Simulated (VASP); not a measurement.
# YC2 (P6_3/mmc) in VASP: a series of runs, part 2 of 2

VASP 6.6.1.

### Step 5. Single point, PBEsol

This run uses another cell than the first one, of 8.27 Å³/atom.

File INCAR:

```
PREC = Accurate
ENCUT = 520
EDIFF = 1E-6
ISMEAR = 0
SIGMA = 0.1
LREAL = F
LASPH = T
NELM = 100
ALGO = Normal
ISIF = 2
LWAVE = F
LCHARG = F
GGA = PS
NBANDS = 28
```

File KPOINTS:

```
regular mesh
0
Gamma
  6 6 4
```

File POSCAR:

```
YC2
1.0
    3.5946249451      0.0000000000      0.0000000000
   -1.7973124726      3.1130365195      0.0000000000
    0.0000000000      0.0000000000      4.4327481487
Y C
2 4
Direct
    0.3333333333      0.6666666667      0.7500000000
    0.6666666667      0.3333333333      0.2500000000
    0.0000000000      0.0000000000      0.0000000000
    0.0000000000      0.0000000000      0.5000000000
    0.3333333333      0.6666666667      0.2500000000
    0.6666666667      0.3333333333      0.7500000000
```

Potentials or basis: VASP PAW PBE potentials, release 64 (Y_sv, C).

Command:

```sh
$ cat potpaw_PBE.64/Y_sv/POTCAR potpaw_PBE.64/C/POTCAR > POTCAR
$ mpirun -np 1 vasp_std > vasp.out
```

OUTCAR:

```text
PREC = Accurate
   ENCUT = 520
   EDIFF = 1E-6
   ISMEAR = 0
   LREAL = F
   LASPH = T
   NELM = 100
   ISIF = 2
   GGA = PS

 ion  position               nearest neighbor table
   1  0.333  0.667  0.750-   6 2.08   6 2.08   6 2.08   5 2.22   5 2.22   3 2.35   4 2.35   4 2.35
                             3 2.35   4 2.35   3 2.35   2 3.04   2 3.04   2 3.04   2 3.04   2 3.04
   2  0.667  0.333  0.250-   5 2.08   5 2.08   5 2.08   6 2.22   6 2.22   3 2.35   4 2.35   3 2.35
                             4 2.35   3 2.35   4 2.35   1 3.04   1 3.04   1 3.04   1 3.04   1 3.04
   3  0.000  0.000  0.000-   1 2.35   2 2.35   1 2.35   2 2.35   2 2.35   1 2.35
   4  0.000  0.000  0.500-   1 2.35   2 2.35   1 2.35   2 2.35   2 2.35   1 2.35
   5  0.333  0.667  0.250-   2 2.08   2 2.08   2 2.08   1 2.22   1 2.22
   6  0.667  0.333  0.750-   1 2.08   1 2.08   1 2.08   2 2.22   2 2.22

  LATTYP: Found a hexagonal cell.
 ALAT       =     3.5946249451
 C/A-ratio  =     1.2331601256

  Lattice vectors:

 A1 = (   3.5946249451,   0.0000000000,   0.0000000000)
 A2 = (  -1.7973124726,   3.1130365195,   0.0000000000)
 A3 = (   0.0000000000,   0.0000000000,   4.4327481487)

Analysis of symmetry for initial positions (statically):
[... 186 lines left out ...]

 k-point     1 :       0.0000    0.0000    0.0000
  band No.  band energies     occupation
      1     -31.7953      2.00000
      2     -31.1280      2.00000
      3     -13.6546      2.00000
      4     -12.3229      2.00000
      5     -12.3229      2.00000
      6     -11.6193      2.00000
[... 640 lines left out ...]
     27      17.8607      0.00000
     28      17.8609      0.00000

------------------------ aborting loop because EDIFF is reached ----------------------------------------

  FORCE on cell =-STRESS in cart. coord.  units (eV):
  Direction    XX          YY          ZZ          XY          YZ          ZX
  --------------------------------------------------------------------------------------
  -------------------------------------------------------------------------------------
  Total       36.9391210     36.9391210     36.9113357     -0.0000000      0.0000000      0.0000000
  in kB     1193.1259246   1193.1259246   1192.2284666     -0.0000000      0.0000000      0.0000000
  external PRESSURE =    1192.8267719 kB  Pullay stress =       0.0000000 kB

 VOLUME and BASIS-vectors are now :
 -----------------------------------------------------------------------------
  energy-cutoff  :      520.00
  volume of cell :       49.60
      direct lattice vectors                 reciprocal lattice vectors
     3.594624945  0.000000000  0.000000000     0.278193140  0.160614884  0.000000000
    -1.797312473  3.113036520  0.000000000     0.000000000  0.321229768  0.000000000
     0.000000000  0.000000000  4.432748149     0.000000000  0.000000000  0.225593687

 POSITION                                       TOTAL-FORCE (eV/Angst)
 -----------------------------------------------------------------------------------
     -0.00000      2.07536      3.32456        -0.000000     -0.000000      0.000000
      1.79731      1.03768      1.10819         0.000000      0.000000      0.000000
      0.00000      0.00000      0.00000        -0.000000      0.000000      0.000000
      0.00000      0.00000      2.21637        -0.000000      0.000000      0.000000
     -0.00000      2.07536      1.10819         0.000000      0.000000      0.000000
      1.79731      1.03768      3.32456        -0.000000     -0.000000      0.000000
 -----------------------------------------------------------------------------------
    total drift:                               -0.000000      0.000000      0.000000

  FREE ENERGIE OF THE ION-ELECTRON SYSTEM (eV)
  ---------------------------------------------------
  free  energy   TOTEN  =       -36.7254281223 eV

  energy  without entropy=      -36.7060405137  energy(sigma->0) =      -36.71573432
```

OSZICAR:

```text
N       E                     dE             d eps       ncg     rms          rms(c)
DAV:   1     0.184034646648E+03    0.18403E+03   -0.20018E+04  1176   0.141E+03
DAV:   2    -0.245729892177E+02   -0.20861E+03   -0.20192E+03  1460   0.320E+02
DAV:   3    -0.384077385410E+02   -0.13835E+02   -0.13553E+02  1624   0.618E+01
DAV:   4    -0.389757328196E+02   -0.56799E+00   -0.56555E+00  1528   0.109E+01
DAV:   5    -0.389831810287E+02   -0.74482E-02   -0.74473E-02  1572   0.113E+00    0.122E+02
DAV:   6    -0.371175196332E+02    0.18657E+01   -0.11594E+01  1348   0.155E+01    0.739E+01
DAV:   7    -0.398558499076E+02   -0.27383E+01   -0.23632E+01  1452   0.181E+01    0.290E+01
DAV:   8    -0.368013946414E+02    0.30545E+01   -0.99976E+00  1420   0.119E+01    0.456E+00
DAV:   9    -0.367330193489E+02    0.68375E-01   -0.83801E-01  1352   0.507E+00    0.168E+00
DAV:  10    -0.367303143879E+02    0.27050E-02   -0.14296E-01  1376   0.166E+00    0.554E-01
DAV:  11    -0.367254126011E+02    0.49018E-02   -0.23390E-02  1524   0.665E-01    0.330E-01
DAV:  12    -0.367254530100E+02   -0.40409E-04   -0.10770E-03  1380   0.180E-01    0.461E-02
DAV:  13    -0.367254291999E+02    0.23810E-04   -0.74048E-05  1388   0.460E-02    0.352E-02
DAV:  14    -0.367254283418E+02    0.85803E-06   -0.13149E-05  1320   0.181E-02    0.173E-02
DAV:  15    -0.367254281223E+02    0.21953E-06   -0.35151E-06  1124   0.113E-02
   1 F= -.36725428E+02 E0= -.36715734E+02  d E =-.193876E-01
```

stdout:

```text
POSCAR found type information on POSCAR Y C
 POSCAR found :  2 types and       6 ions
 scaLAPACK will be used
 -----------------------------------------------------------------------------
|                                                                             |
|                                                                             |
|     You enforced a specific xc type in the INCAR file but a different       |
|     I HOPE YOU KNOW WHAT YOU ARE DOING!                                     |
|                                                                             |
 -----------------------------------------------------------------------------

 LDA part: xc-table for (Slater+PW92), standard interpolation
 POSCAR, INCAR and KPOINTS ok, starting setup
 FFT: planning ... GRIDC
 FFT: planning ... GRID_SOFT
 FFT: planning ... GRID
 WAVECAR not read
 entering main loop
```

Wall time 25 s (1 thread of AMD EPYC 9R45 (Zen 5), shared host); peak memory 0.16 GiB.

What came out:

```
Free energy            : -36.7254 eV
Pressure               : 119.3 GPa
Band gap on the k mesh : zero (bands 19 and 20 overlap by 2.71 eV)
```

Levels at points of the mesh, in eV from the Fermi level:
```
           k point  band 15  band 16  band 17  band 18  band 19  band 20  band 21  band 22  band 23  band 24
(0.00, 0.00, 0.00)    -3.58    -3.58    -3.37    -1.80    -1.80    -0.42     1.35     1.35     1.57     3.85
(0.50, 0.00, 0.00)    -2.97    -2.92    -1.56    -1.21    -0.52    -0.18     0.22     2.34     3.33     4.78
(0.00, 0.00, 0.50)    -6.27    -6.27    -3.11    -3.11     1.94     1.94     2.21     2.21     2.21     2.21
(0.50, 0.00, 0.50)    -3.55    -3.55    -1.74    -1.74     0.03     0.03     0.19     0.19     2.59     2.59
```

Caveat: the cell stands under pressure; the PAW data sets were made with another functional, which shifts forces and pressure a little.

### Step 6. Relaxation of cell and atoms, PBEsol, target pressure 120 GPa, at which the enthalpy is minimised

File INCAR:

```
SYSTEM = YC2
PREC = Accurate
ENCUT = 600
EDIFF = 1E-6
ISMEAR = 0
SIGMA = 0.1
LREAL = .FALSE.
LASPH = .TRUE.
NELM = 100
ALGO = Normal
ISIF = 3
LWAVE = .FALSE.
LCHARG = .FALSE.
GGA = PS
IBRION = 2
NSW = 100
EDIFFG = -0.05
PSTRESS = 1200.0
```

File KPOINTS:

```
Automatic mesh
0
G
  6 6 4
  0 0 0
```

File POSCAR:

```
YC2
1.0
    3.6000000000      0.0000000000      0.0000000000
   -1.8000000000      3.1176914500      0.0000000000
    0.0000000000      0.0000000000      4.4390000000
Y C
2 4
Direct
    0.3333333300      0.6666666700      0.7500000000
    0.6666666700      0.3333333300      0.2500000000
    0.0000000000      0.0000000000      0.0000000000
    0.0000000000      0.0000000000      0.5000000000
    0.3333333300      0.6666666700      0.2500000000
    0.6666666700      0.3333333300      0.7500000000
```

Potentials or basis: VASP PAW PBE potentials, release 64 (Y_sv, C).

Command:

```sh
$ cat potpaw_PBE.64/Y_sv/POTCAR potpaw_PBE.64/C/POTCAR > POTCAR
$ mpirun -np 1 vasp_std > vasp.out
```

Wall time 56 s (1 thread of AMD EPYC 9R45 (Zen 5), shared host); peak memory 0.17 GiB.

It converged, with:

| Item | Value |
| --- | --- |
| Free energy | -36.6677 eV |
| Relaxed volume | 8.25 Å³/atom |
| Relaxed cell | a = 3.593 Å, b = 3.593 Å, c = 4.430 Å, α = 90.00°, β = 90.00°, γ = 120.00° |
| Space group after relaxing (to 0.1 Å) | P6_3/mmc (No. 194) |
| Energy change on relaxing (the run minimises the enthalpy) | +36.9 meV/atom |
| Ionic steps | 3 |
| Pressure after relaxing | 120.0 GPa |
| Band gap on the k mesh | zero (bands 19 and 20 overlap by 2.72 eV) |

The path:
```tsv
step	energy change (eV)	largest force (eV/Å)	pressure (GPa)	volume (Å³)
1	0.0000	0.0000	116.85	49.82
2	0.8967	0.0000	129.48	48.65
3	0.2217	0.0000	119.97	49.52
```

Final structure:
```yaml
crystal:
  lattice:
    - [3.59288, 0.00000, 0.00000]
    - [-1.79644, 3.11153, 0.00000]
    - [0.00000, 0.00000, 4.42978]
  atoms:
    - { symbol: Y, position: [0.33333, 0.66667, 0.75000] }
    - { symbol: Y, position: [0.66667, 0.33333, 0.25000] }
    - { symbol: C, position: [0.00000, 0.00000, 0.00000] }
    - { symbol: C, position: [0.00000, 0.00000, 0.50000] }
    - { symbol: C, position: [0.33333, 0.66667, 0.25000] }
    - { symbol: C, position: [0.66667, 0.33333, 0.75000] }
```

Levels at points of the mesh, in eV from the Fermi level:
```tsv
k point	band 16	band 17	band 18	band 19	band 20	band 21	band 22	band 23
(0.00, 0.00, 0.00)	-3.58	-3.37	-1.80	-1.80	-0.42	1.34	1.34	1.58
(0.50, 0.00, 0.00)	-2.92	-1.56	-1.22	-0.52	-0.17	0.22	2.34	3.33
(0.00, 0.00, 0.50)	-6.28	-3.11	-3.11	1.95	1.95	2.22	2.22	2.22
(0.50, 0.00, 0.50)	-3.55	-1.74	-1.74	0.03	0.03	0.18	0.18	2.60
```

Caveat: the cell is relaxed towards a set pressure, so the run minimises the enthalpy, not the energy; the PAW data sets were made with another functional, which shifts forces and pressure a little.

### Step 7. The runs side by side

```tsv
task	cell	k mesh	cutoff (eV)	gap on the mesh (eV)	pressure (GPa)
single point	a = 3.600, b = 3.600, c = 4.439 Å, angles 90.0, 90.0, 120.0°, 6 atoms	6 × 6 × 4	600	none	116.9
single point	a = 3.593, b = 3.593, c = 4.434 Å, angles 90.0, 90.0, 120.0°, 6 atoms	12 × 12 × 8	520	none	119.4
relaxation of cell and atoms	relaxed to 120 GPa from a = 3.595, b = 3.595, c = 4.433 Å, angles 90.0, 90.0, 120.0°, 6 atoms	12 × 12 × 8	600	none	120.0
single point	a = 3.595, b = 3.595, c = 4.433 Å, angles 90.0, 90.0, 120.0°, 6 atoms	6 × 6 × 4	520	none	119.3
relaxation of cell and atoms	relaxed to 120 GPa from a = 3.600, b = 3.600, c = 4.439 Å, angles 90.0, 90.0, 120.0°, 6 atoms	6 × 6 × 4	600	none	120.0
```

Alike in all rows: level PBEsol; potentials or basis VASP PAW PBE potentials, release 64 (Y_sv, C); no spin polarisation; smearing gaussian 0.1 eV.

Caveats: the PAW data sets were made with another functional, which shifts forces and pressure a little; the cell stands under pressure (at least some runs); the cell is relaxed towards a set pressure, so the run minimises the enthalpy, not the energy (at least some runs).

Absolute energies hang on the potentials; compare differences alone.
